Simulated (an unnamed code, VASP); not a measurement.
# Si81C121 (amorphous Si0.40C0.60): VASP beside the unnamed code

Aim: how closely do two programs agree when they are given the same cell, functional and k mesh? Of the first pair: The structure shown is the start of the unnamed-code relaxation below; VASP solves that cell, so the two are compared at the walk's first step.

Program: the unnamed code. Level of theory: plane waves, with VASP 6.6.1 beside it; PBEsol. Results are calculated unless marked as measured.

### 1. The structure

The cell holds 202 atoms: 81 Si and 121 C. Its edges and angles: a = 12.470 Å, b = 12.762 Å, c = 12.840 Å, α = 89.6°, β = 90.9°, γ = 89.8°. As first built, before any earlier steps moved the atoms or strained the cell (in the runner's words): 202 atoms (81 Si, 121 C) placed at random at 2.88 g/cm^3, melted at 4500 K for 10 ps at fixed volume with the Erhart-Albe potential (Erhart and Albe, Phys. Rev. B 71, 035211 (2005)). Quenched from 4500 K to 700 K at 100 K/ps and fixed volume, held 5 ps, then minimised at fixed cell.

### 2. The unnamed code: relaxation, PBEsol

The unnamed code runs on its PAW soft_1 files.

The two programs are compared at the cell with which this relaxation starts, whose forces are those of its first step.

File input.yaml:

```yaml
crystal:
  lattice:
    - [12.46994, 0.02131, -0.09678]
    - [0.02131, 12.76166, 0.04356]
    - [-0.09678, 0.04356, 12.8394]
  atoms:
    - { symbol: Si, position: [0.19369, 0.2061, 0.2155] }
    - { symbol: Si, position: [0.92435, 0.86765, 0.17914] }
    - { symbol: Si, position: [0.64472, 0.48841, 0.26771] }
    - { symbol: Si, position: [0.57204, 0.85569, 0.92417] }
    - { symbol: Si, position: [0.31077, 0.21718, 0.97426] }
    - { symbol: Si, position: [0.55069, 0.63355, 0.99265] }
    - { symbol: Si, position: [0.03819, 0.47653, 0.62034] }
    - { symbol: Si, position: [0.40824, 0.82267, 0.07463] }
    - { symbol: Si, position: [0.59034, 0.71738, 0.4109] }
    - { symbol: Si, position: [0.60509, 0.87591, 0.58122] }
    - { symbol: Si, position: [0.38835, 0.86331, 0.24656] }
    - { symbol: Si, position: [0.35867, 0.03664, 0.28092] }
    - { symbol: Si, position: [0.06601, 0.72712, 0.00065] }
    - { symbol: Si, position: [0.88475, 0.23124, 0.84831] }
    - { symbol: Si, position: [0.07023, 0.25609, 0.07564] }
    - { symbol: Si, position: [0.68053, 0.10771, 0.60727] }
    - { symbol: Si, position: [0.45025, 0.04936, 0.00438] }
    - { symbol: Si, position: [0.86046, 0.18105, 0.51555] }
    - { symbol: Si, position: [0.41283, 0.76989, 0.48923] }
    - { symbol: Si, position: [0.77011, 0.57436, 0.92231] }
    - { symbol: Si, position: [0.40717, 0.42227, 0.17748] }
    - { symbol: Si, position: [0.46908, 0.44239, 0.46841] }
    - { symbol: Si, position: [0.6841, 0.39077, 0.07547] }
    - { symbol: Si, position: [0.18154, 0.584, 0.84033] }
    - { symbol: Si, position: [0.92746, 0.67503, 0.6029] }
    - { symbol: Si, position: [0.4841, 0.06323, 0.70879] }
    - { symbol: Si, position: [0.16373, 0.71545, 0.6111] }
    - { symbol: Si, position: [0.46667, 0.42493, 0.97787] }
    - { symbol: Si, position: [0.10414, 0.48772, 0.37459] }
    - { symbol: Si, position: [0.01944, 0.64742, 0.15656] }
[... 166 atom lines left out ...]
    - { symbol: C, position: [0.11877, 0.85633, 0.27798] }
    - { symbol: C, position: [0.10211, 0.93598, 0.63285] }
    - { symbol: C, position: [0.79708, 0.15796, 0.05109] }
    - { symbol: C, position: [0.27598, 0.24872, 0.724] }
    - { symbol: C, position: [0.60756, 0.23224, 0.78646] }
    - { symbol: C, position: [0.40933, 0.35486, 0.57237] }
kpoints:
  mp_grid: { grid: [1, 1, 1] }
hamiltonian:
  xc: pbesol
  pseudopotentials: { kind: paw, paw: { folder: soft_1 }, xc_functional: pbe }
scf:
  occupations: { method: fermi_dirac, width: 0.05 }
output:
  forces: true
  eigenvalues: true
  stress: true
relax:
  f_tol: 0.05
  max_steps: 70
```

Command:

```sh
dft run input.yaml --threads 8 --pin off --max-ram 15872MiB --backend cpu --events-out ev --progress --plain --runs-dir out
```

Numbers of over 12 decimals in the logs are rounded to 6 here.

Output:

```text
Warning: output.stress: scf.convergence.dr2_threshold = 1e-7 eV (the SCF's general default) is looser than the 1.08e-8 eV advised for a printed stress (1e-10 eV for each atom of the cell: 202, of which 108 are counted). What an SCF threshold leaves in a stress goes as its square root, and in the free energy as the threshold itself, and one threshold admits the most on a small cell: [figures from the program's tests c [...]
Engine: dft, aarch64-unknown-linux-gnu
Pseudopotentials: kind: paw
Pseudopotential: Si, paw, valence charge 4, recommended cutoff 420 eV (normal), soft_1/Si.paw
Pseudopotential: C, paw, valence charge 4, recommended cutoff 420 eV (normal), soft_1/C.paw
Functional definition: PBEsol
  exchange = pbesol_x
  correlation = pbesol_c
Crystal: 202 atoms, lattice volume = 2043.076 Å³
Basis set: ecut = 420 eV, 39943 PW (Γ), exchange–correlation on 180×180×180 points (8 copies of the dense FFT grid, shifted against one another)
Bands: 606, of which v1, the nominal top of the filled ones, is band 404 counted from 1 (403 counted from 0)
Symmetry: 1 space group operations
Space group: P1 (ITA 1), of the structure as read, at distance tolerance 1.3e-4 Å
k-points: 1
Non-local potential: Si, projectors of the file, l = 0: 2, l = 1: 2, l = 2: 1
Non-local potential: C, projectors of the file, l = 0: 2, l = 1: 2, l = 2: 1
PAW form: soft (Blöchl's): semilocal exchange-correlation on the pseudo side does not see the compensation charge
PAW frozen core: Si, regenerated for the run's functional, and the local potential with it (the file was generated under x = pbe(κ = 0.804, μ = 0.219515), c = pbe(β = 0.066725))
PAW frozen core: C, regenerated for the run's functional, and the local potential with it (the file was generated under x = pbe(κ = 0.804, μ = 0.219515), c = pbe(β = 0.066725))
PAW one-centre angular grid: Si, 110 points (default); XC on 64 Gauss nodes
PAW one-centre angular grid: C, 110 points (default); XC on 64 Gauss nodes
Initial density: superposition of atomic densities (chi_scale 0.1, normalization cell, long waves 3 % of neutral atoms (reshape's long-wave potential 1.03 eV rms, cloud 1.87 Å wide))
Initial wavefunctions: pseudopotential atomic-orbital guess
Functional: x = pbesol(κ = 0.804, μ = 0.123457), c = pbesol(β = 0.046)
SCF iter   1: F=—  HF=-80184.669735 eV  |F-HF|=—  |Δ(HF+E_count)|=         —  Δρ=1.08e-1  dr2=4.27e2  ethr=3.10e-3  ⟨swp⟩=6.0  Hψ=2817  notcnv=0  defer=104
preconditioner: auto → Kerker (q_TF=auto, 2.337 Å⁻¹)  [metal: Δε(μ)=0.103 eV  Ē_g=12.017 eV  σ=0.050 eV  W_gap=0.47  n_scr=456 (ndim 8)  ℏωp=23.4 eV  f_vac=0.000  D(μ)=19.44/eV (n_scr^D=80)]
SCF iter   2: F=—  HF=-80122.802995 eV  |F-HF|=—  |Δ(HF+E_count)|=    6.19e1  Δρ=5.85e-2  dr2=1.83e2  ethr=3.10e-3  ⟨swp⟩=3.0  Hψ=1152  notcnv=0  defer=170
preconditioner: auto → Resta (q_TF=auto, 2.337 Å⁻¹)  ε∞=4.9  [insulator: Δε(μ)=0.152 eV  Ē_g=11.801 eV  σ=0.050 eV  W_gap=0.64  n_scr=456 (ndim 8)  ℏωp=23.4 eV  f_vac=0.000  D(μ)=16.20/eV (n_scr^D=58)  ε∞_Penn≈4.9]
SCF iter   3: F=—  HF=-80087.882987 eV  |F-HF|=—  |Δ(HF+E_count)|=    3.49e1  Δρ=1.06e-2  dr2=3.57e0  ethr=3.10e-3  ⟨swp⟩=4.0  Hψ=1611  notcnv=0  defer=169
SCF iter   4: F=—  HF=-80087.372221 eV  |F-HF|=—  |Δ(HF+E_count)|=   5.11e-1  Δρ=3.96e-3  dr2=1.16e0  ethr=4.42e-4  ⟨swp⟩=5.0  Hψ=683  notcnv=0  defer=169
SCF iter   5: F=—  HF=-80087.319554 eV  |F-HF|=—  |Δ(HF+E_count)|=   5.27e-2  Δρ=1.66e-3  dr2=2.09e-1  ethr=1.43e-4  ⟨swp⟩=3.0  Hψ=712  notcnv=0  defer=169
SCF iter   6: F=—  HF=-80087.309044 eV  |F-HF|=—  |Δ(HF+E_count)|=   1.05e-2  Δρ=3.99e-4  dr2=5.03e-3  ethr=2.58e-5  ⟨swp⟩=2.0  Hψ=733  notcnv=0  defer=169
SCF iter   7: F=—  HF=-80087.311688 eV  |F-HF|=—  |Δ(HF+E_count)|=   2.64e-3  Δρ=1.12e-4  dr2=4.75e-4  ethr=6.22e-7  ⟨swp⟩=2.0  Hψ=1043  notcnv=0  defer=169
SCF iter   8: F=—  HF=-80087.311862 eV  |F-HF|=—  |Δ(HF+E_count)|=   1.74e-4  Δρ=3.04e-5  dr2=5.06e-5  ethr=5.87e-8  ⟨swp⟩=2.0  Hψ=655  notcnv=0  defer=169
[...]
- { symbol: C, position: [0.916231, 0.572529, 0.319231] }
    - { symbol: C, position: [0.317881, 0.987081, 0.959157] }
    - { symbol: C, position: [0.882428, 0.673427, 0.298352] }
    - { symbol: C, position: [0.276034, 0.864127, 0.720816] }
    - { symbol: C, position: [0.589066, 0.339624, 0.841042] }
    - { symbol: C, position: [0.790611, 0.00877961, 0.277735] }
    - { symbol: C, position: [0.170086, 0.717378, 0.462915] }
    - { symbol: C, position: [0.940891, 0.486446, 0.505008] }
    - { symbol: C, position: [0.954191, 0.592378, 0.818000] }
    - { symbol: C, position: [0.226233, 0.358560, 0.701047] }
    - { symbol: C, position: [0.996611, 0.032447, 0.961675] }
    - { symbol: C, position: [0.472933, 0.394715, 0.833476] }
    - { symbol: C, position: [0.612813, 0.990876, 0.671873] }
    - { symbol: C, position: [0.303244, 0.568038, 0.598205] }
    - { symbol: C, position: [0.140156, 0.404625, 0.199953] }
    - { symbol: C, position: [0.849580, 0.477831, 0.097142] }
    - { symbol: C, position: [0.871923, 0.017417, 0.932272] }
    - { symbol: C, position: [0.960663, 0.424436, 0.734845] }
    - { symbol: C, position: [0.969376, 0.073991, 0.242629] }
    - { symbol: C, position: [0.893038, 0.724752, 0.198146] }
    - { symbol: C, position: [0.970207, 0.565048, 0.423022] }
    - { symbol: C, position: [0.198568, 0.188565, 0.787580] }
    - { symbol: C, position: [0.117464, 0.837128, 0.075470] }
    - { symbol: C, position: [0.055466, 0.636064, 0.774532] }
[...]
- { symbol: C, position: [0.00969845, 0.168066, 0.517083] }
    - { symbol: C, position: [0.137618, 0.357972, 0.614481] }
    - { symbol: C, position: [0.117915, 0.857315, 0.276184] }
    - { symbol: C, position: [0.099794, 0.933071, 0.632669] }
    - { symbol: C, position: [0.796813, 0.158195, 0.051354] }
    - { symbol: C, position: [0.276906, 0.248220, 0.724415] }
    - { symbol: C, position: [0.608511, 0.232355, 0.787166] }
    - { symbol: C, position: [0.409175, 0.354600, 0.572262] }
```

The job ended after 2.2 min (8 threads of Arm Neoverse V2, shared host; peak memory 3.3 GiB).

In the SCF lines HF is the Harris–Foulkes energy and dr2 the Hartree energy of the density residual, in eV; the loop may stop once dr2 is under the threshold and the program's other checks hold. Hψ counts applications of the Hamiltonian.

### 3. VASP: single point, PBEsol, start cell, pair 1

The same cell, functional, mesh and smearing now go to VASP, with its own data sets.

Lines of VASP's logs that name or quote its potential files are left out.

File INCAR:

```
SYSTEM = Si81C121
PREC = Accurate
ENCUT = 520
EDIFF = 1E-06
NELM = 120
ISMEAR = -1
SIGMA = 0.05
LREAL = Auto
ALGO = Normal
GGA = PS
NBANDS = 545
LORBIT = 11
LWAVE = .FALSE.
LCHARG = .FALSE.
ISIF = 2
LASPH = .TRUE.
GGA_COMPAT = .FALSE.
EFERMI = MIDGAP
```

File POSCAR:

```
Si81C121
1.0
   12.4699400000      0.0213100000     -0.0967800000
    0.0213100000     12.7616600000      0.0435600000
   -0.0967800000      0.0435600000     12.8394000000
Si C
81 121
Direct
    0.1936868911      0.2061005725      0.2154981756
    0.9243466747      0.8676534862      0.1791410257
    0.6447184896      0.4884082206      0.2677088332
    0.5720401518      0.8556922046      0.9241699841
    0.3107682039      0.2171769783      0.9742601615
    0.5506896999      0.6335480711      0.9926475065
    0.0381863828      0.4765339374      0.6203434631
    0.4082370354      0.8226711643      0.0746276013
    0.5903379973      0.7173769854      0.4108980147
    0.6050939074      0.8759117183      0.5812192372
    0.3883470878      0.8633112137      0.2465596831
    0.3586710419      0.0366425638      0.2809178025
    0.0660121652      0.7271205368      0.0006476383
    0.8847493613      0.2312390188      0.8483070293
    0.0702299267      0.2560880501      0.0756376199
    0.6805306375      0.1077089699      0.6072690276
    0.4502485135      0.0493599148      0.0043790935
    0.8604561858      0.1810506000      0.5155527817
    0.4128280709      0.7698913608      0.4892297952
    0.7701096833      0.5743620440      0.9223103887
    0.4071693776      0.4222720459      0.1774780505
    0.4690804944      0.4423875792      0.4684118578
    0.6840992589      0.3907669054      0.0754696730
    0.1815391291      0.5840013474      0.8403297863
    0.9274594489      0.6750276672      0.6028985249
    0.4840960717      0.0632291694      0.7087867467
    0.1637294373      0.7154469975      0.6111018322
    0.4666728829      0.4249336854      0.9778692533
    0.1041432117      0.4877236574      0.3745917829
    0.0194432103      0.6474209283      0.1565633953
[... 166 atom lines left out ...]
    0.1187699812      0.8563274852      0.2779797291
    0.1021096706      0.9359798889      0.6328497352
    0.7970830979      0.1579566210      0.0510897014
    0.2759811286      0.2487201174      0.7239960750
    0.6075622326      0.2322420924      0.7864606919
    0.4093308872      0.3548633034      0.5723676494
```

File KPOINTS:

```
Automatic mesh
0
Gamma
1 1 1
0 0 0
```

Potentials, in the order of the species: Si and C (PBE family, release 64).

Command:

```sh
export OMP_NUM_THREADS=3
mpirun -np 1 vasp_gam
```

Output:

```text
[banner, memory and clock lines left out]
running    1 mpi-ranks, on    1 nodes
[...]
Offloading initialized ...    1 GPUs detected
[...]
|                                                                             |
|               ----> ADVICE to this user running VASP <----                  |
|                                                                             |
|     You enforced a specific xc type in the INCAR file but a different       |
|     [... a line on the potential file left out ...]
|     I HOPE YOU KNOW WHAT YOU ARE DOING!                                     |
|                                                                             |

 LDA part: xc-table for (Slater+PW92), standard interpolation
 POSCAR, INCAR and KPOINTS ok, starting setup
[...]
entering main loop
       N       E                     dE             d eps       ncg     rms          rms(c)
DAV:   1     0.494652233409E+04    0.49465E+04   -0.42867E+05  1090   0.143E+03
DAV:   2    -0.104378105875E+04   -0.59903E+04   -0.56201E+04  1371   0.295E+02
DAV:   3    -0.163492174118E+04   -0.59114E+03   -0.57594E+03  1348   0.871E+01
DAV:   4    -0.165341545978E+04   -0.18494E+02   -0.18326E+02  1324   0.167E+01
[...]
DAV:  16    -0.152922714593E+04    0.54372E-05   -0.61610E-05  1284   0.114E-02    0.165E-02
DAV:  17    -0.152922714621E+04   -0.28149E-06   -0.23267E-05  1276   0.660E-03    0.555E-03
DAV:  18    -0.152922714645E+04   -0.23889E-06   -0.44424E-06   996   0.292E-03
   1 F= -.15292271E+04 E0= -.15291438E+04  d E =-.166792E+00
```

Hardware: 1 × NVIDIA H100 80GB HBM3 (shared with other runs) with 1 MPI rank × 3 threads of AMD EPYC 7R13 (Zen 3), shared host.

OUTCAR, selected parts (step 3):

```text
  FREE ENERGIE OF THE ION-ELECTRON SYSTEM (eV)
  ---------------------------------------------------
  free  energy   TOTEN  =     -1529.2271464538 eV

  energy  without entropy=    -1529.0603540612  energy(sigma->0) =    -1529.14375026

[... 2 further parts left out ...]
[key lines of the parts left out:]
E-fermi :   8.5890
```

The run ends at a pressure of 7.17 GPa, with forces up to 0.53 eV/Å.

### 4. Comparison

Known differences besides the potentials themselves: the cutoff is 420 eV in the unnamed code and 520 eV in VASP (PREC = Accurate, projectors in real space); the unnamed code makes its cores anew for this functional, VASP keeps those of its PBE data sets. Total energies have different zeros and are not compared.

Forces on 8 of the 202 atoms, those with the largest forces and the largest differences (eV/Å; atoms numbered as in POSCAR):

| atom | unnamed code x, y, z | VASP x, y, z |
| --- | --- | --- |
| C89 | -0.291, -0.252, -0.154 | -0.334, -0.279, -0.171 |
| C96 | -0.035, -0.383, -0.019 | -0.031, -0.445, -0.044 |
| C111 | 0.184, -0.264, 0.219 | 0.216, -0.294, 0.263 |
| C118 | -0.353, -0.225, -0.022 | -0.379, -0.251, -0.027 |
| C153 | -0.321, -0.130, -0.074 | -0.382, -0.162, -0.097 |
| C174 | -0.068, -0.442, -0.152 | -0.075, -0.488, -0.198 |
| C188 | -0.121, 0.404, -0.074 | -0.131, 0.472, -0.079 |
| C192 | 0.206, 0.354, 0.073 | 0.242, 0.385, 0.090 |

The forces differ by 17 meV/Å r.m.s., which is 12.3 % of the r.m.s. force of 0.137 eV/Å (both taken over all components).

### 5. The unnamed code: relaxation, PBEsol

This run makes the geometry at which the two programs are then compared.

The structure compared here is the end of the unnamed-code relaxation.

This is the run of step 2 again, met here at its other cell.

### 6. VASP: single point, PBEsol, relaxed atoms in a fixed cell, pair 2

The same cell, functional, mesh and smearing now go to VASP, with its own data sets.

Changes to INCAR since step 3:

```diff
@@ -2,3 +2,3 @@
 PREC = Accurate
-ENCUT = 520
+ENCUT = 600
 EDIFF = 1E-06
```

File POSCAR:

```
Si81C121
1.0
   12.4699400000      0.0213100000     -0.0967800000
    0.0213100000     12.7616600000      0.0435600000
   -0.0967800000      0.0435600000     12.8394000000
Si C
81 121
Direct
    0.1929400000      0.2097700000      0.2142700000
    0.9225200000      0.8680800000      0.1781300000
    0.6472800000      0.4886600000      0.2660900000
    0.5717800000      0.8581000000      0.9250400000
    0.3127400000      0.2178000000      0.9756600000
    0.5553500000      0.6361100000      0.9913800000
    0.0392000000      0.4754900000      0.6204800000
    0.4087100000      0.8228700000      0.0749000000
    0.5897600000      0.7153700000      0.4132200000
    0.6048200000      0.8756100000      0.5802100000
    0.3864100000      0.8650200000      0.2468600000
    0.3599000000      0.0392400000      0.2808600000
    0.0665600000      0.7287200000      0.9967400000
    0.8831300000      0.2314100000      0.8477600000
    0.0699500000      0.2562400000      0.0734000000
    0.6804900000      0.1083000000      0.6076000000
    0.4511300000      0.0489600000      0.0050700000
    0.8614100000      0.1811800000      0.5156800000
    0.4136700000      0.7658600000      0.4880000000
    0.7675200000      0.5735900000      0.9223500000
    0.4086100000      0.4231000000      0.1769700000
    0.4683700000      0.4437100000      0.4680300000
    0.6852600000      0.3924900000      0.0760500000
    0.1825800000      0.5828300000      0.8401100000
    0.9271000000      0.6728300000      0.6026300000
    0.4833400000      0.0623300000      0.7088700000
    0.1636600000      0.7143500000      0.6106400000
    0.4676700000      0.4252600000      0.9775100000
    0.1047500000      0.4881400000      0.3741800000
    0.0178800000      0.6467100000      0.1546000000
[... 166 atom lines left out ...]
    0.1179100000      0.8573200000      0.2761800000
    0.0997900000      0.9330700000      0.6326700000
    0.7968100000      0.1581900000      0.0513500000
    0.2769100000      0.2482200000      0.7244100000
    0.6085100000      0.2323600000      0.7871700000
    0.4091700000      0.3546000000      0.5722600000
```

KPOINTS is that of step 3.

Output:

```text
[banner, memory and clock lines left out]
running    1 mpi-ranks, on    1 nodes
[...]
Offloading initialized ...    1 GPUs detected
[...]
[... a notice as in an earlier step ...]

 LDA part: xc-table for (Slater+PW92), standard interpolation
 POSCAR, INCAR and KPOINTS ok, starting setup
[...]
entering main loop
       N       E                     dE             d eps       ncg     rms          rms(c)
DAV:   1     0.530148025955E+04    0.53015E+04   -0.46728E+05  1090   0.161E+03
DAV:   2    -0.990492290366E+03   -0.62920E+04   -0.59057E+04  1347   0.309E+02
DAV:   3    -0.162985256511E+04   -0.63936E+03   -0.62250E+03  1348   0.910E+01
DAV:   4    -0.165075521755E+04   -0.20903E+02   -0.20689E+02  1316   0.177E+01
[...]
DAV:  16    -0.152968094599E+04    0.49807E-05   -0.60606E-05  1300   0.113E-02    0.158E-02
DAV:  17    -0.152968094614E+04   -0.15150E-06   -0.21574E-05  1276   0.638E-03    0.545E-03
DAV:  18    -0.152968094639E+04   -0.24932E-06   -0.42863E-06   956   0.285E-03
   1 F= -.15296809E+04 E0= -.15295985E+04  d E =-.164931E+00
```

From OUTCAR (step 6):

```text
  FREE ENERGIE OF THE ION-ELECTRON SYSTEM (eV)
  ---------------------------------------------------
  free  energy   TOTEN  =     -1529.6809463916 eV

  energy  without entropy=    -1529.5160156694  energy(sigma->0) =    -1529.59848103

[... 1 part as in an earlier step ...]

[... 1 further part left out ...]
[key lines of the parts left out:]
E-fermi :   8.5718
```

The run ends at a pressure of 5.62 GPa, with forces up to 0.087 eV/Å.

### 7. Differences

What differs besides the data sets and the points named for the pairs above, as far as they apply: the cutoff is 420 eV in the unnamed code and 600 eV in VASP (PREC = Accurate, projectors in real space). Total energies have different zeros and are not compared.

Compared:

| quantity | unnamed code | VASP | difference |
| --- | --- | --- | --- |
| pressure (GPa) | 5.38 | 5.62 | -0.25 |
| gap on the k mesh (eV) | 0.149 | 0.148 | +0.001 |

The largest component of a force difference here is 62 meV/Å. A gap on the mesh is an upper bound, since the band edges may lie between its points.

### 8. Outcome

```
r.m.s. force difference (single point, PBEsol, start cell, pair 1)                    : 17 meV/Å
r.m.s. force difference (single point, PBEsol, relaxed atoms in a fixed cell, pair 2) : 15 meV/Å
```

The r.m.s. force difference is 17 meV/Å (single point, PBEsol, start cell, pair 1), beyond the 12 meV/Å picked in this series as the mark of a large difference. What causes the difference of the single point, PBEsol, start cell, pair 1 pair stays open here. What causes the difference of the single point, PBEsol, relaxed atoms in a fixed cell, pair 2 pair stays open here. How closely two codes agree says nothing of how well the functional describes the real material.

[Lines on the potential files, build, host, timing and source positions are cut from VASP's logs without a mark.]

[Logs are printed without paths, hosts, clocks, repeated set-up lines and the standing remarks that a program may print on its own settings, such as how far it seeks lower states.]

[Hosts, paths, dates, database ids (printed as entryN), source tags and the programs' standing remarks are cut or masked in the printed files.]

[VASP runs that did not converge can be left out without a line of their own.]
